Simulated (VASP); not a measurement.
OSZICAR of a VASP run on Cu$_{3}$N (space group Pm-3m):

### OSZICAR
```
       N       E                     dE             d eps       ncg     rms          rms(c)
DAV:   1     0.270704563640E+03    0.27070E+03   -0.18293E+04   920   0.270E+03
DAV:   2    -0.163559556310E+02   -0.28706E+03   -0.27962E+03   920   0.420E+02
DAV:   3    -0.510674374095E+02   -0.34711E+02   -0.33858E+02  1353   0.180E+02
DAV:   4    -0.523135512824E+02   -0.12461E+01   -0.12432E+01  1319   0.377E+01
DAV:   5    -0.523274186081E+02   -0.13867E-01   -0.13864E-01  1375   0.370E+00    0.156E+01
DAV:   6    -0.435641860177E+02    0.87632E+01   -0.65455E+01  1050   0.189E+02    0.115E+01
DAV:   7    -0.406422898995E+02    0.29219E+01   -0.15467E+01  1081   0.944E+01    0.269E+00
DAV:   8    -0.407210280856E+02   -0.78738E-01   -0.86274E-01  1433   0.125E+01    0.147E+00
DAV:   9    -0.406815124357E+02    0.39516E-01   -0.84236E-02  1156   0.364E+00    0.420E-01
DAV:  10    -0.406893012474E+02   -0.77888E-02   -0.13591E-01   962   0.522E+00    0.193E-01
DAV:  11    -0.407099793252E+02   -0.20678E-01   -0.85952E-03  1270   0.944E-01    0.207E-01
DAV:  12    -0.407162929781E+02   -0.63137E-02   -0.11313E-02  1178   0.167E+00    0.826E-02
DAV:  13    -0.407161498180E+02    0.14316E-03   -0.16858E-03  1315   0.567E-01    0.374E-02
DAV:  14    -0.407163236391E+02   -0.17382E-03   -0.25900E-04  1172   0.152E-01    0.117E-02
DAV:  15    -0.407163176166E+02    0.60226E-05   -0.24068E-05  1211   0.470E-02    0.541E-03
DAV:  16    -0.407163263473E+02   -0.87308E-05   -0.11924E-05  1149   0.496E-02    0.361E-03
DAV:  17    -0.407163262165E+02    0.13078E-06   -0.64005E-07   670   0.107E-02
   1 F= -.40716326E+02 E0= -.40716613E+02  d E =-.407163E+02
       N       E                     dE             d eps       ncg     rms          rms(c)
DAV:   1    -0.411466679641E+02   -0.43034E+00   -0.71102E+00   920   0.584E+01    0.515E+00
DAV:   2    -0.408484563482E+02    0.29821E+00   -0.40713E+00  1004   0.464E+01    0.202E+00
DAV:   3    -0.407316570647E+02    0.11680E+00   -0.71603E-01   976   0.208E+01    0.905E-01
DAV:   4    -0.407204675470E+02    0.11190E-01   -0.22109E-02  1320   0.273E+00    0.319E-01
DAV:   5    -0.407170968142E+02    0.33707E-02   -0.60280E-03  1418   0.121E+00    0.102E-01
DAV:   6    -0.407184272017E+02   -0.13304E-02   -0.30086E-03  1086   0.573E-01    0.428E-02
DAV:   7    -0.407184770510E+02   -0.49849E-04   -0.28228E-04  1312   0.154E-01    0.208E-02
DAV:   8    -0.407184831275E+02   -0.60765E-05   -0.39195E-05  1479   0.103E-01    0.505E-03
DAV:   9    -0.407184864705E+02   -0.33430E-05   -0.11070E-05  1115   0.275E-02    0.398E-03
DAV:  10    -0.407184884107E+02   -0.19402E-05   -0.16352E-06   686   0.174E-02    0.279E-03
DAV:  11    -0.407184882648E+02    0.14596E-06   -0.71107E-07   481   0.109E-02
   2 F= -.40718488E+02 E0= -.40718779E+02  d E =-.216205E-02
       N       E                     dE             d eps       ncg     rms          rms(c)
DAV:   1    -0.408023013862E+02   -0.83813E-01   -0.12869E+00   934   0.241E+01    0.231E+00
DAV:   2    -0.407523750608E+02    0.49926E-01   -0.83810E-01   990   0.211E+01    0.101E+00
DAV:   3    -0.407226922854E+02    0.29683E-01   -0.15922E-01   983   0.990E+00    0.352E-01
DAV:   4    -0.407211626618E+02    0.15296E-02   -0.46605E-03  1348   0.755E-01    0.152E-01
DAV:   5    -0.407203543849E+02    0.80828E-03   -0.33088E-03  1636   0.903E-01    0.984E-02
DAV:   6    -0.407208156974E+02   -0.46131E-03   -0.15495E-03  1229   0.439E-01    0.266E-02
DAV:   7    -0.407208433266E+02   -0.27629E-04   -0.17043E-04  1409   0.117E-01    0.781E-03
DAV:   8    -0.407208440637E+02   -0.73705E-06   -0.67499E-06  1083   0.332E-02
   3 F= -.40720844E+02 E0= -.40721133E+02  d E =-.451785E-02
```

Question: Which electronic solver shows in the log?

Answer: It is blocked Davidson (ALGO = Normal, or the opening steps of other solvers). The INCAR had ALGO = Normal.

Question: Can the final energy be trusted as converged?

Answer: The calculation finished and met its thresholds. It stopped with EDIFF = 1E-6, NELM = 100, NSW = 60 and EDIFFG = -0.02 after 3 ionic steps (r2SCAN meta-GGA, plane waves, VASP's PBE PAW potentials (set 64)).

The structure comes from a computed database's Cu3N entry (Pm-3m); how it stands against other phases isn't given here. This run relaxes it. Symmetry was kept, so distortions that lower it aren't found. The start is the result of an earlier pass.
